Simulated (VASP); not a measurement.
# Ta3NO3 (a cell with a defect) in VASP: relaxation of cell and atoms with LDA

Aim: the relaxation of cell and atoms of Ta3NO3 (a cell with a defect) with LDA.

All numbers are computed with VASP 6.6.1; they aren't measurements. Logs are shortened: lines on timing, memory, paths and dates and some standing lists are left out, and cuts for length are marked.

## Step 1: The crystal as given

The cell holds a defect, 7 atoms: a = 4.400 Å, b = 4.400 Å, c = 4.400 Å, α = 90.00°, β = 90.00°, γ = 90.00°.

The cell was built by a generator and needn't be a form met in nature.

## Step 2: Relaxation of cell and atoms, LDA

INCAR reads:

```
ALGO = Normal ; EDIFF = 1E-6
EDIFFG = -0.01 ; ENCUT = 600
IBRION = 2 ; ISIF = 3
ISMEAR = 1 ; KPAR = 4
LASPH = True ; LCHARG = False
LREAL = False ; LWAVE = False
NELM = 100 ; NSW = 40
PREC = Accurate ; SIGMA = 0.2
```

KPOINTS reads:

```
k-points
0
Gamma
  10 10 10
```

POSCAR reads:

```
Ta3NO3
1.0
    4.4000000000      0.0000000000      0.0000000000
    0.0000000000      4.4000000000      0.0000000000
    0.0000000000      0.0000000000      4.4000000000
Ta N O
3 1 3
Direct
    0.0000000000      0.5000000000      0.5000000000
    0.5000000000      0.0000000000      0.5000000000
    0.5000000000      0.5000000000      0.0000000000
    0.5000000000      0.5000000000      0.5000000000
    0.5000000000      0.0000000000      0.0000000000
    0.0000000000      0.5000000000      0.0000000000
    0.0000000000      0.0000000000      0.5000000000
```

Potentials or basis: VASP PAW LDA potentials, release 64 (Ta_pv, N, O).

On the command line:

```
> cat potpaw_LDA.64/Ta_pv/POTCAR potpaw_LDA.64/N/POTCAR potpaw_LDA.64/O/POTCAR > POTCAR
> mpirun -np 4 vasp_std > vasp.out
```

OUTCAR:

```text
EDIFF = 1E-6
   EDIFFG = -0.01
   ENCUT = 600
   IBRION = 2
   ISIF = 3
   ISMEAR = 1
   LASPH = True
   LREAL = False
   NELM = 100
   NSW = 40
   PREC = Accurate

 ion  position               nearest neighbor table
   1  0.000  0.500  0.500-   4 2.20   6 2.20   7 2.20   6 2.20   7 2.20   4 2.20   3 3.11   2 3.11
                             2 3.11   2 3.11   3 3.11   3 3.11   3 3.11   2 3.11
   2  0.500  0.000  0.500-   4 2.20   5 2.20   7 2.20   5 2.20   4 2.20   7 2.20   3 3.11   1 3.11
                             3 3.11   1 3.11   3 3.11   1 3.11   3 3.11   1 3.11
   3  0.500  0.500  0.000-   4 2.20   5 2.20   6 2.20   4 2.20   5 2.20   6 2.20   2 3.11   2 3.11
                             2 3.11   1 3.11   2 3.11   1 3.11   1 3.11   1 3.11
   4  0.500  0.500  0.500-   1 2.20   2 2.20   3 2.20   3 2.20   2 2.20   1 2.20
   5  0.500  0.000  0.000-   2 2.20   3 2.20   2 2.20   3 2.20
   6  0.000  0.500  0.000-   1 2.20   3 2.20   1 2.20   3 2.20
   7  0.000  0.000  0.500-   1 2.20   2 2.20   1 2.20   2 2.20

  LATTYP: Found a simple cubic cell.
 ALAT       =     4.4000000000

  Lattice vectors:

 A1 = (   4.4000000000,   0.0000000000,   0.0000000000)
 A2 = (   0.0000000000,   4.4000000000,   0.0000000000)
 A3 = (   0.0000000000,   0.0000000000,   4.4000000000)

Analysis of symmetry for initial positions (statically):
=====================================================================
 Subroutine PRICEL returns:
 Original cell was already a primitive cell.

 Routine SETGRP: Setting up the symmetry group for a
 simple cubic supercell.

 Subroutine GETGRP returns: Found 48 space group operations
 (whereof 48 operations were pure point group operations)
 out of a pool of 48 trial point group operations.

The static configuration has the point symmetry O_h .

Analysis of symmetry for dynamics (positions and initial velocities):
=====================================================================
 Subroutine PRICEL returns:
 Original cell was already a primitive cell.

 Routine SETGRP: Setting up the symmetry group for a
 simple cubic supercell.

 Subroutine GETGRP returns: Found 48 space group operations
 (whereof 48 operations were pure point group operations)
 out of a pool of 48 trial point group operations.

The dynamic configuration has the point symmetry O_h .

 Subroutine INISYM returns: Found 48 space group operations
 (whereof 48 operations are pure point group operations),
 and found     1 'primitive' translations

----------------------------------------------------------------------------------------

                                     Primitive cell

  volume of cell :      85.1840

  direct lattice vectors                    reciprocal lattice vectors
     4.400000000  0.000000000  0.000000000     0.227272727  0.000000000  0.000000000
     0.000000000  4.400000000  0.000000000     0.000000000  0.227272727  0.000000000
[... 111 lines left out ...]
   EFERMI_NEDOS =   21; number of points for ismear=-14 and -15
   IALGO  =     38    algorithm
   IMIX   =      4    mixing-type and parameters
     AMIX     =   0.40;   BMIX     =  1.00
     AMIX_MAG =   1.60;   BMIX_MAG =  1.00
  volume/ion in A,a.u.               =      12.17        82.12
  Fermi-wavevector in a.u.,A,eV,Ry     =   1.423480  2.689988 27.569438  2.026296
  Thomas-Fermi vector in A             =   2.544073
   LORBIT       =      0    0 simple, 1 ext, 2 COOP (PROOUT), +10 PAW based schemes
   GGA     = CA    functional components
   LHFCALC =     F    Hartree Fock is set to
   AEXX    =    0.0000 exact exchange contribution
   IVDW    =     0    specifies the selected vdW correction
   LEPSILON=     F    determine dielectric tensor
   LRPA    =     F    only Hartree local field effects (RPA)
 conjugate gradient relaxation of ions
 non-spin polarized calculation
 Methfessel and Paxton  Order N= 1 SIGMA  =   0.20
  energy-cutoff  :      600.00
  volume of cell :       85.18
 maximum number of plane-waves:      2897
 NGX is ok and might be reduce to    36
   NGX = 17   NGY = 17   NGZ = 17

--------------------------------------- Ionic step        1  -------------------------------------------

 number of electron      55.9999990 magnetization

 Free energy of the ion-electron system (eV)
  ---------------------------------------------------
  ext. energy  EPLUGINS =         0.00000000
  ---------------------------------------------------
  free energy    TOTEN  =       -76.85914340 eV

  energy without entropy =      -76.85907809  energy(sigma->0) =      -76.85912163

------------------------ aborting loop because EDIFF is reached ----------------------------------------

  FORCE on cell =-STRESS in cart. coord.  units (eV):
  Direction    XX          YY          ZZ          XY          YZ          ZX
  --------------------------------------------------------------------------------------
  -------------------------------------------------------------------------------------
  Total      -14.6545259    -14.6545259    -14.6545259     -0.0000000      0.0000000     -0.0000000
  in kB     -275.6286303   -275.6286303   -275.6286303     -0.0000000      0.0000000     -0.0000000
  external PRESSURE =    -275.6286303 kB  Pullay stress =       0.0000000 kB
[... 28 lines left out ...]
--------------------------------------- Ionic step        2  -------------------------------------------

 number of electron      56.0000013 magnetization

 E-fermi :  10.8045     XC(G=0): -14.0993

 val. band max:       10.7744604874   @ k =   0.1000   0.1000   0.1000
 cond. band min:      10.8047539782   @ k =   0.5000   0.3000   0.0000
 fundamental gap:      0.0302934908
 Fermi energy:        10.8045407519

 k-point     1 :       0.0000    0.0000    0.0000
  band No.  band energies     occupation
      1     -26.2453      2.00000
      2     -26.2453      2.00000
      3     -26.2453      2.00000
      4     -25.3044      2.00000
      5     -25.3044      2.00000
      6     -25.3044      2.00000
[... 977 lines left out ...]
--------------------------------------- Ionic step        5  -------------------------------------------

 number of electron      56.0000024 magnetization

 Free energy of the ion-electron system (eV)
  ---------------------------------------------------
  ext. energy  EPLUGINS =         0.00000000
  ---------------------------------------------------
  free energy    TOTEN  =       -77.69881255 eV

  energy without entropy =      -77.69763562  energy(sigma->0) =      -77.69842024

 E-fermi :   8.1985     XC(G=0): -12.9392

 val. band max:        8.1972979158   @ k =   0.5000   0.3000   0.2000
 cond. band min:       8.2014226989   @ k =   0.4000   0.4000   0.3000
 fundamental gap:      0.0041247831
 Fermi energy:         8.1984793186

 k-point     1 :       0.0000    0.0000    0.0000
  band No.  band energies     occupation
      1     -28.3914      2.00000
      2     -28.3914      2.00000
      3     -28.3914      2.00000
      4     -27.9594      2.00000
      5     -27.9594      2.00000
      6     -27.9594      2.00000
[... 889 lines left out ...]
  FREE ENERGIE OF THE ION-ELECTRON SYSTEM (eV)
  ---------------------------------------------------
  free  energy   TOTEN  =       -77.6988125508 eV

  energy  without entropy=      -77.6976356236  energy(sigma->0) =      -77.69842024

 reached required accuracy - stopping structural energy minimisation
```

CONTCAR:

```text
Ta3NO3
   1.00000000000000
     4.2420867482748577    0.0000000000000000   -0.0000000000000000
    -0.0000000000000000    4.2420867482748577   -0.0000000000000000
     0.0000000000000000    0.0000000000000000    4.2420867482748577
  Ta              N               O
     3     1     3
Direct
     0.0000000000000000    0.5000000000000000    0.5000000000000000
     0.5000000000000000    0.0000000000000000    0.5000000000000000
     0.5000000000000000    0.5000000000000000    0.0000000000000000
     0.5000000000000000    0.5000000000000000    0.5000000000000000
     0.5000000000000000    0.0000000000000000    0.0000000000000000
     0.0000000000000000    0.5000000000000000    0.0000000000000000
     0.0000000000000000    0.0000000000000000    0.5000000000000000

  0.00000000E+00  0.00000000E+00  0.00000000E+00
  0.00000000E+00  0.00000000E+00  0.00000000E+00
  0.00000000E+00  0.00000000E+00  0.00000000E+00
  0.00000000E+00  0.00000000E+00  0.00000000E+00
  0.00000000E+00  0.00000000E+00  0.00000000E+00
  0.00000000E+00  0.00000000E+00  0.00000000E+00
  0.00000000E+00  0.00000000E+00  0.00000000E+00
```

It took 2.6 min on 4 MPI ranks of Intel Xeon Platinum 8488C (Sapphire Rapids), shared host; peak memory 0.29 GiB.

Results:

```yaml
Free_energy: -77.6988 eV
Relaxed_volume: 10.91 Å³/atom
Relaxed_cell: a = 4.242 Å, b = 4.242 Å, c = 4.242 Å, α = 90.00°, β = 90.00°, γ = 90.00°
Space_group_after_relaxing_to_0.05_Å: Pm-3m (No. 221)
Energy_gained_by_relaxing: 120.0 meV/atom
Ionic_steps: 5
Pressure_after_relaxing: 0.0 GPa
Band_gap_on_the_k_mesh: none (metal or under the smearing width)
```

Step by step:
```tsv
step	energy change (eV)	largest force (eV/Å)	pressure (GPa)	volume (Å³)
1	0.0000	0.0000	-27.56	85.18
2	3.2097	0.0000	108.56	61.89
3	-0.8353	0.0000	-2.41	76.94
4	-0.8394	0.0000	-0.63	76.50
5	-0.8397	0.0000	0.05	76.34
```

Final structure:
```
CELL_PARAMETERS angstrom
4.24209 0.00000 0.00000
0.00000 4.24209 0.00000
0.00000 0.00000 4.24209
ATOMIC_POSITIONS crystal
Ta 0.00000 0.50000 0.50000
Ta 0.50000 0.00000 0.50000
Ta 0.50000 0.50000 0.00000
N 0.50000 0.50000 0.50000
O 0.50000 0.00000 0.00000
O 0.00000 0.50000 0.00000
O 0.00000 0.00000 0.50000
```

Levels at points of the mesh, in eV from the Fermi level:
```csv
k point,band 25,band 26,band 27,band 28,band 29,band 30,band 31,band 32
"(0.00, 0.00, 0.00)",-4.98,-4.97,-4.97,-4.97,-0.23,-0.23,-0.23,0.64
"(0.50, 0.00, 0.00)",-5.81,-4.55,-1.24,-0.68,-0.68,0.63,0.63,1.10
"(0.50, 0.50, 0.00)",-4.91,-0.19,-0.19,0.40,0.48,0.85,1.04,1.52
"(0.50, 0.50, 0.50)",-5.38,1.57,1.80,1.80,1.80,1.81,1.81,1.81
```

Spin-orbit coupling is left out, which matters for the levels of Ta.
